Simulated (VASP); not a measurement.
CaF$_{2}$ (fluorite), at 1.04 of the tabulated volume:

```
CELL_PARAMETERS angstrom
      0.00000     2.76593     2.76593
      2.76593     0.00000     2.76593
      2.76593     2.76593     0.00000
ATOMIC_POSITIONS crystal
  Ca 0.00000 0.00000 0.00000
  F  0.25000 0.25000 0.25000
  F  0.75000 0.75000 0.75000
```

The lowest empty band near Γ, direction [100], from PBE with spin-orbit coupling in VASP (PAW); its two spin partners are averaged. The gap over the points computed is 7.05 eV, and the next band on that side lies 1.96 eV away at the edge.

Numerical set-up: 520 eV cut-off, 8×8×8 Γ-centred mesh, Gaussian smearing of 0.050 eV, potentials Ca_sv F.

```tsv
distance from the edge in k (1/Å)	distance in energy (meV)
0.025	4.4
0.035	8.5
0.050	17.3
0.070	33.9
```

Q: Fit E(1 + αE) = ħ²k²/2m* (ħ²/2m0 = 3.810 eV Å²) and predict the row at 0.095 1/Å.

A: The rows don't resolve α, so a parabola serves: the electron mass is m* = 0.550 m0, and so 62.5 meV. The run gave 62.1 meV, -0.4 meV from the fit.

Left out are points under 3 meV from the edge, since the levels carry 0.1 meV, and points farther than half the way to the next band.

The compound is CaF2 in the fluorite structure. The cell was not relaxed at this level.
